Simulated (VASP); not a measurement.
These are PBE GGA with D3 dispersion (Becke-Johnson damping), VASP's PBE PAW potentials (set 64) (plane waves; VASP 6.6.1) values and carry that method's errors.

VASP ran on this input.

**INCAR**
```
SYSTEM = Ge(100) with 4 Br
PREC = Normal
ENCUT = 450
EDIFF = 1E-5
NELM = 100
ALGO = Normal
LREAL = Auto
LASPH = .TRUE.
ISMEAR = 0
SIGMA = 0.05
GGA = PE
IVDW = 12
LMAXMIX = 4
LWAVE = .TRUE.
LCHARG = .FALSE.
NELMIN = 4
LDIPOL = .TRUE.
IDIPOL = 3
DIPOL = 0.5 0.5 0.5
SYMPREC = 1E-4
IBRION = 2
ISIF = 2
NSW = 120
EDIFFG = -0.03
```

**KPOINTS**
```
kpoints
0
G
  4 4 1
```

**POSCAR**
```
Ge(100) with 4 Br
1.0
  8.1458700000   0.0000000000   0.0000000000
  0.0000000000   8.1458700000   0.0000000000
  0.0000000000   0.0000000000  28.2402000000
Ge H Br
32 8 4
Cartesian
  0.0000000000   0.0000000000   8.5073427100
  2.0364675000   0.0000000000   9.9023742669
  2.0364675000   1.9977977306  11.3857134713
  0.0000000000   1.9936862762  12.8139926534
  0.0000000000   0.0000000000  14.3305096535
  2.0364675000   0.0000000000  15.7814977095
  2.0364675000   2.1380403773  17.0892242475
  8.1458700000   2.7990238583  18.3402646924
  0.0000000000   4.0729350000   8.6256140966
  2.0364675000   4.0729350000  10.0107607419
  2.0364675000   6.1480722694  11.3857134713
  0.0000000000   6.1521837238  12.8139926534
  0.0000000000   4.0729350000  14.1375725478
  2.0364675000   4.0729350000  15.5238140318
  2.0364675000   6.0078296227  17.0892242475
  0.0000000000   5.3468461417  18.3402646924
  4.0729350000   0.0000000000   8.5073427100
  6.1094025000   0.0000000000   9.9023742669
  6.1094025000   1.9977977306  11.3857134713
  4.0729350000   1.9936862762  12.8139926534
  4.0729350000   0.0000000000  14.3305096535
  6.1094025000   0.0000000000  15.7814977095
  6.1094025000   2.1380403773  17.0892242475
  4.0729350000   2.7990238583  18.3402646924
  4.0729350000   4.0729350000   8.6256140966
  6.1094025000   4.0729350000  10.0107607419
  6.1094025000   6.1480722694  11.3857134713
  4.0729350000   6.1521837238  12.8139926534
  4.0729350000   4.0729350000  14.1375725478
  6.1094025000   4.0729350000  15.5238140318
  6.1094025000   6.0078296227  17.0892242475
  4.0729350000   5.3468461417  18.3402646924
  0.0000000000   1.2357590447   7.5720891688
  0.0000000000   6.9101109553   7.5720891688
  0.0000000000   5.2880751999   7.6626246773
  0.0000000000   2.8577948001   7.6626246773
  4.0729350000   1.2357590447   7.5720891688
  4.0729350000   6.9101109553   7.5720891688
  4.0729350000   5.2880751999   7.6626246773
  4.0729350000   2.8577948001   7.6626246773
  0.0000000000   2.0232290048  20.5465420427
  0.0000000000   6.1226409952  20.5465420427
  4.0729350000   2.0232290048  20.5465420427
  4.0729350000   6.1226409952  20.5465420427
```

POTCAR, in this order: Ge H Br (PBE.64 set). Program: vasp_std.

What VASP printed:

OSZICAR:
```
...
       N       E                     dE             d eps       ncg     rms          rms(c)
DAV:   1    -0.177315959677E+03    0.25691E-05   -0.12241E-05  1332   0.817E-03    0.302E-03
DAV:   2    -0.177315959762E+03   -0.84918E-07   -0.20335E-06  1044   0.398E-03    0.205E-03
DAV:   3    -0.177315959857E+03   -0.95748E-07   -0.46029E-07  1044   0.193E-03    0.120E-03
DAV:   4    -0.177315960052E+03   -0.19475E-06   -0.23979E-07  1056   0.128E-03
  11 F= -.18594428E+03 E0= -.18594428E+03  d E =-.874141E-03
       N       E                     dE             d eps       ncg     rms          rms(c)
DAV:   1    -0.177316097425E+03   -0.13757E-03   -0.14336E-02  1900   0.318E-01    0.484E-02
DAV:   2    -0.177316137765E+03   -0.40340E-04   -0.55337E-04  2324   0.553E-02    0.195E-02
DAV:   3    -0.177316136208E+03    0.15574E-05   -0.28174E-05  1716   0.145E-02    0.123E-02
DAV:   4    -0.177316134849E+03    0.13589E-05   -0.78488E-06  1164   0.652E-03
  12 F= -.18594452E+03 E0= -.18594452E+03  d E =-.232051E-03
       N       E                     dE             d eps       ncg     rms          rms(c)
DAV:   1    -0.177316136176E+03    0.31796E-07   -0.21724E-05  1396   0.115E-02    0.175E-03
DAV:   2    -0.177316136326E+03   -0.15016E-06   -0.15035E-06  1020   0.340E-03    0.140E-03
DAV:   3    -0.177316136356E+03   -0.29711E-07   -0.24088E-07  1016   0.141E-03    0.124E-03
DAV:   4    -0.177316136436E+03   -0.79875E-07   -0.16531E-07   993   0.118E-03
  13 F= -.18594452E+03 E0= -.18594452E+03  d E =-.231808E-03
       N       E                     dE             d eps       ncg     rms          rms(c)
DAV:   1    -0.177316337887E+03   -0.20153E-03   -0.67638E-03  1932   0.213E-01    0.247E-02
DAV:   2    -0.177316362197E+03   -0.24311E-04   -0.30304E-04  2316   0.397E-02    0.123E-02
DAV:   3    -0.177316361349E+03    0.84886E-06   -0.63840E-06  1188   0.716E-03    0.811E-03
DAV:   4    -0.177316361374E+03   -0.25833E-07   -0.55909E-06  1169   0.567E-03
  14 F= -.18594472E+03 E0= -.18594472E+03  d E =-.204023E-03
       N       E                     dE             d eps       ncg     rms          rms(c)
DAV:   1    -0.177316395479E+03   -0.34130E-04   -0.11162E-03  1949   0.865E-02    0.103E-02
DAV:   2    -0.177316399783E+03   -0.43042E-05   -0.52421E-05  2124   0.165E-02    0.488E-03
DAV:   3    -0.177316399838E+03   -0.54710E-07   -0.14600E-06  1134   0.334E-03    0.318E-03
DAV:   4    -0.177316399994E+03   -0.15652E-06   -0.76095E-07  1002   0.222E-03
  15 F= -.18594475E+03 E0= -.18594475E+03  d E =-.234331E-03
       N       E                     dE             d eps       ncg     rms          rms(c)
DAV:   1    -0.177316248019E+03    0.15182E-03   -0.41086E-03  1954   0.164E-01    0.203E-02
DAV:   2    -0.177316265285E+03   -0.17265E-04   -0.20358E-04  2332   0.324E-02    0.985E-03
DAV:   3    -0.177316264660E+03    0.62484E-06   -0.37142E-06  1164   0.542E-03    0.665E-03
DAV:   4    -0.177316264532E+03    0.12786E-06   -0.32709E-06  1027   0.462E-03
  16 F= -.18594485E+03 E0= -.18594485E+03  d E =-.101905E-03
       N       E                     dE             d eps       ncg     rms          rms(c)
DAV:   1    -0.177316229414E+03    0.35246E-04   -0.82118E-05  1928   0.233E-02    0.324E-03
DAV:   2    -0.177316229795E+03   -0.38075E-06   -0.42591E-06  1008   0.508E-03    0.137E-03
DAV:   3    -0.177316229890E+03   -0.94987E-07   -0.68391E-07   982   0.223E-03    0.747E-04
DAV:   4    -0.177316229934E+03   -0.43989E-07   -0.18992E-07   978   0.115E-03
  17 F= -.18594485E+03 E0= -.18594485E+03  d E =-.100529E-03
       N       E                     dE             d eps       ncg     rms          rms(c)
DAV:   1    -0.177316254872E+03   -0.24982E-04   -0.34818E-05  1578   0.151E-02    0.192E-03
DAV:   2    -0.177316255007E+03   -0.13482E-06   -0.16968E-06   972   0.331E-03    0.812E-04
DAV:   3    -0.177316255026E+03   -0.18889E-07   -0.21071E-07   972   0.132E-03    0.510E-04
DAV:   4    -0.177316255036E+03   -0.10306E-07   -0.52575E-08   948   0.667E-04
  18 F= -.18594485E+03 E0= -.18594485E+03  d E =-.103638E-03
       N       E                     dE             d eps       ncg     rms          rms(c)
DAV:   1    -0.177316213150E+03    0.41876E-04   -0.20208E-03  1945   0.120E-01    0.143E-02
DAV:   2    -0.177316221705E+03   -0.85554E-05   -0.10624E-04  2268   0.229E-02    0.607E-03
DAV:   3    -0.177316221327E+03    0.37785E-06   -0.20863E-06  1121   0.406E-03    0.413E-03
DAV:   4    -0.177316221190E+03    0.13751E-06   -0.17606E-06  1021   0.331E-03
  19 F= -.18594496E+03 E0= -.18594496E+03  d E =-.106800E-03
       N       E                     dE             d eps       ncg     rms          rms(c)
DAV:   1    -0.177316183777E+03    0.37550E-04   -0.14148E-04  1980   0.318E-02    0.414E-03
DAV:   2    -0.177316184359E+03   -0.58179E-06   -0.72498E-06  1014   0.640E-03    0.158E-03
DAV:   3    -0.177316184441E+03   -0.81885E-07   -0.97439E-07   972   0.267E-03    0.913E-04
DAV:   4    -0.177316184465E+03   -0.24134E-07   -0.25853E-07   964   0.134E-03
  20 F= -.18594496E+03 E0= -.18594496E+03  d E =-.107237E-03
       N       E                     dE             d eps       ncg     rms          rms(c)
DAV:   1    -0.177316136988E+03    0.47453E-04   -0.40761E-04  2021   0.539E-02    0.765E-03
DAV:   2    -0.177316138749E+03   -0.17614E-05   -0.21740E-05  1457   0.112E-02    0.283E-03
DAV:   3    -0.177316138775E+03   -0.26253E-07   -0.14079E-06  1040   0.319E-03    0.205E-03
DAV:   4    -0.177316138780E+03   -0.45975E-08   -0.46454E-07   975   0.184E-03
  21 F= -.18594499E+03 E0= -.18594499E+03  d E =-.272281E-04
       N       E                     dE             d eps       ncg     rms          rms(c)
DAV:   1    -0.177316117731E+03    0.21044E-04   -0.51734E-05  1775   0.192E-02    0.283E-03
DAV:   2    -0.177316117973E+03   -0.24183E-06   -0.27859E-06   975   0.417E-03    0.972E-04
DAV:   3    -0.177316118001E+03   -0.28243E-07   -0.34566E-07   951   0.161E-03    0.667E-04
DAV:   4    -0.177316118023E+03   -0.22439E-07   -0.98330E-08   950   0.839E-04
  22 F= -.18594499E+03 E0= -.18594499E+03  d E =-.325298E-04
       N       E                     dE             d eps       ncg     rms          rms(c)
DAV:   1    -0.177316069601E+03    0.48400E-04   -0.20802E-04  2072   0.385E-02    0.550E-03
DAV:   2    -0.177316070448E+03   -0.84662E-06   -0.10561E-05  1112   0.799E-03    0.196E-03
DAV:   3    -0.177316070501E+03   -0.53159E-07   -0.11411E-06   983   0.296E-03    0.139E-03
DAV:   4    -0.177316070520E+03   -0.19166E-07   -0.32208E-07   975   0.154E-03
  23 F= -.18594500E+03 E0= -.18594500E+03  d E =-.371705E-04
       N       E                     dE             d eps       ncg     rms          rms(c)
DAV:   1    -0.177316100285E+03   -0.29784E-04   -0.47917E-05  1804   0.180E-02    0.222E-03
DAV:   2    -0.177316100513E+03   -0.22756E-06   -0.29547E-06   988   0.397E-03    0.813E-04
DAV:   3    -0.177316100559E+03   -0.45826E-07   -0.41939E-07   972   0.164E-03    0.526E-04
DAV:   4    -0.177316100579E+03   -0.20539E-07   -0.12703E-07   972   0.828E-04
  24 F= -.18594503E+03 E0= -.18594503E+03  d E =-.293429E-04
       N       E                     dE             d eps       ncg     rms          rms(c)
DAV:   1    -0.177316118970E+03   -0.18411E-04   -0.43411E-04  2057   0.540E-02    0.674E-03
DAV:   2    -0.177316120912E+03   -0.19422E-05   -0.26873E-05  1566   0.113E-02    0.234E-03
DAV:   3    -0.177316121055E+03   -0.14224E-06   -0.18964E-06  1019   0.351E-03    0.161E-03
DAV:   4    -0.177316121092E+03   -0.37780E-07   -0.49825E-07   996   0.171E-03
  25 F= -.18594505E+03 E0= -.18594505E+03  d E =-.477804E-04
```

### OUTCAR
```
------------------------ aborting loop because EDIFF is reached ----------------------------------------
 Edisp (eV)   -8.62893
  FORCE on cell =-STRESS in cart. coord.  units (eV):
  Direction    XX          YY          ZZ          XY          YZ          ZX
  --------------------------------------------------------------------------------------
  Total      -2.38769     1.73222    -0.68882     0.00000     0.00000     0.00000
  in kB      -2.04148     1.48105    -0.58895     0.00000     0.00000     0.00000
  external pressure =       -0.38 kB  Pullay stress =        0.00 kB
  volume of cell :     1873.88
      direct lattice vectors                 reciprocal lattice vectors
     8.145870000  0.000000000  0.000000000     0.122761596  0.000000000  0.000000000
     0.000000000  8.145870000  0.000000000     0.000000000  0.122761596  0.000000000
     0.000000000  0.000000000 28.240200000     0.000000000  0.000000000  0.035410514
 POSITION                                       TOTAL-FORCE (eV/Angst)
 -----------------------------------------------------------------------------------
      0.00000      0.00000      8.50980        -0.000000     -0.000000     -0.013568
      2.03647      0.00000      9.90647        -0.000000     -0.000000      0.010546
      2.03647      1.98955     11.38598        -0.000000      0.019535     -0.013107
      0.00000      1.98476     12.80643        -0.000000      0.002883      0.002737
      0.00000      0.00000     14.32475        -0.000000     -0.000000      0.002014
      2.03647      0.00000     15.77643        -0.000000     -0.000000      0.003931
      2.03647      2.12900     17.08514        -0.000000      0.005187     -0.001586
      0.00000      2.79418     18.34645         0.000000     -0.000591      0.017822
      0.00000      4.07294      8.62327        -0.000000     -0.000000     -0.003050
      2.03647      4.07294     10.02298        -0.000000     -0.000000     -0.011441
      2.03647      6.15632     11.38598        -0.000000     -0.019535     -0.013107
      0.00000      6.16111     12.80643        -0.000000     -0.002883      0.002737
      0.00000      4.07294     14.12915        -0.000000     -0.000000      0.000537
      2.03647      4.07294     15.52227        -0.000000     -0.000000     -0.003107
      2.03647      6.01687     17.08514        -0.000000     -0.005187     -0.001586
      0.00000      5.35169     18.34645        -0.000000      0.000591      0.017822
      4.07294      0.00000      8.50980        -0.000000     -0.000000     -0.013568
      6.10940      0.00000      9.90647        -0.000000     -0.000000      0.010546
      6.10940      1.98955     11.38598        -0.000000      0.019535     -0.013107
      4.07294      1.98476     12.80643        -0.000000      0.002883      0.002737
      4.07294      0.00000     14.32475        -0.000000     -0.000000      0.002014
      6.10940      0.00000     15.77643        -0.000000     -0.000000      0.003931
      6.10940      2.12900     17.08514        -0.000000      0.005187     -0.001586
      4.07294      2.79418     18.34645         0.000000     -0.000591      0.017822
      4.07294      4.07294      8.62327        -0.000000     -0.000000     -0.003050
      6.10940      4.07294     10.02298        -0.000000     -0.000000     -0.011441
      6.10940      6.15632     11.38598        -0.000000     -0.019535     -0.013107
      4.07294      6.16111     12.80643         0.000000     -0.002883      0.002737
      4.07294      4.07294     14.12915        -0.000000     -0.000000      0.000537
      6.10940      4.07294     15.52227        -0.000000     -0.000000     -0.003107
      6.10940      6.01687     17.08514        -0.000000     -0.005187     -0.001586
      4.07294      5.35169     18.34645        -0.000000      0.000591      0.017822
      0.00000      1.23049      7.56417        -0.000000     -0.005772      0.000571
      0.00000      6.91538      7.56417        -0.000000      0.005772      0.000571
      0.00000      5.30212      7.67941        -0.000000      0.009700      0.003603
      0.00000      2.84375      7.67941        -0.000000     -0.009700      0.003603
      4.07294      1.23049      7.56417        -0.000000     -0.005772      0.000571
      4.07294      6.91538      7.56417        -0.000000      0.005772      0.000571
      4.07294      5.30212      7.67941        -0.000000      0.009700      0.003603
      4.07294      2.84375      7.67941        -0.000000     -0.009700      0.003603
      8.14587      2.01690     20.54506        -0.000000     -0.003732     -0.002970
      0.00000      6.12897     20.54506         0.000000      0.003732     -0.002970
      4.07294      2.01690     20.54506        -0.000000     -0.003732     -0.002970
      4.07294      6.12897     20.54506         0.000000      0.003732     -0.002970
 -----------------------------------------------------------------------------------
    total drift:                                0.000000      0.000000      0.003527
  FREE ENERGIE OF THE ION-ELECTRON SYSTEM (eV)
  ---------------------------------------------------
  free  energy   TOTEN  =      -185.9450467640 eV

  energy  without entropy=     -185.9450467640  energy(sigma->0) =     -185.94504676

 reached required accuracy - stopping structural energy minimisation
```
(Selected blocks of OUTCAR.)

**CONTCAR**
```
Ge(100) with 4 Br
   1.00000000000000
     8.1458700000000004    0.0000000000000000    0.0000000000000000
     0.0000000000000000    8.1458700000000004    0.0000000000000000
     0.0000000000000000    0.0000000000000000   28.2402000000000015
  Ge              H               Br
    32     8     4
Direct
     0.0000000000000000    0.0000000000000000    0.3013364633890113
     0.2500000000000000    0.0000000000000000    0.3507933211380337
     0.2500000000000000    0.2442401448528823    0.4031835327046949
     0.0000000000000000    0.2436520218897090    0.4534821639720067
     0.0000000000000000    0.0000000000000000    0.5072468343684733
     0.2500000000000000    0.0000000000000000    0.5586513967238321
     0.2500000000000000    0.2613596636916722    0.6049934164928300
     0.0000000000000000    0.3430183067767934    0.6496572832942541
     0.0000000000000000    0.5000000000000000    0.3053542964092497
     0.2500000000000000    0.5000000000000000    0.3549188713983132
     0.2500000000000000    0.7557598551471179    0.4031835327046949
     0.0000000000000000    0.7563479781102908    0.4534821639720067
     0.0000000000000000    0.5000000000000000    0.5003205025914574
     0.2500000000000000    0.5000000000000000    0.5496515012164057
     0.2500000000000000    0.7386403363083277    0.6049934164928300
     0.0000000000000000    0.6569816932232068    0.6496572832942541
     0.5000000000000000    0.0000000000000000    0.3013364633890113
     0.7500000000000000    0.0000000000000000    0.3507933211380337
     0.7500000000000000    0.2442401448528823    0.4031835327046949
     0.5000000000000000    0.2436520218897090    0.4534821639720067
     0.5000000000000000    0.0000000000000000    0.5072468343684733
     0.7500000000000000    0.0000000000000000    0.5586513967238321
     0.7500000000000000    0.2613596636916722    0.6049934164928300
     0.5000000000000000    0.3430183067767934    0.6496572832942541
     0.5000000000000000    0.5000000000000000    0.3053542964092497
     0.7500000000000000    0.5000000000000000    0.3549188713983132
     0.7500000000000000    0.7557598551471179    0.4031835327046949
     0.5000000000000000    0.7563479781102908    0.4534821639720067
     0.5000000000000000    0.5000000000000000    0.5003205025914574
     0.7500000000000000    0.5000000000000000    0.5496515012164057
     0.7500000000000000    0.7386403363083277    0.6049934164928300
     0.5000000000000000    0.6569816932232068    0.6496572832942541
     0.0000000000000000    0.1510568656318263    0.2678511719572048
     0.0000000000000000    0.8489431343681738    0.2678511719572048
     0.0000000000000000    0.6508965231501118    0.2719318354382495
     0.0000000000000000    0.3491034768498884    0.2719318354382495
     0.5000000000000000    0.1510568656318263    0.2678511719572048
     0.5000000000000000    0.8489431343681738    0.2678511719572048
     0.5000000000000000    0.6508965231501118    0.2719318354382495
     0.5000000000000000    0.3491034768498884    0.2719318354382495
     1.0000000000000000    0.2475972960585022    0.7275110026233685
     0.0000000000000000    0.7524027039414978    0.7275110026233685
     0.5000000000000000    0.2475972960585022    0.7275110026233685
     0.5000000000000000    0.7524027039414978    0.7275110026233685
```

The cell is a thin slab with vacuum, built from Ge (diamond).
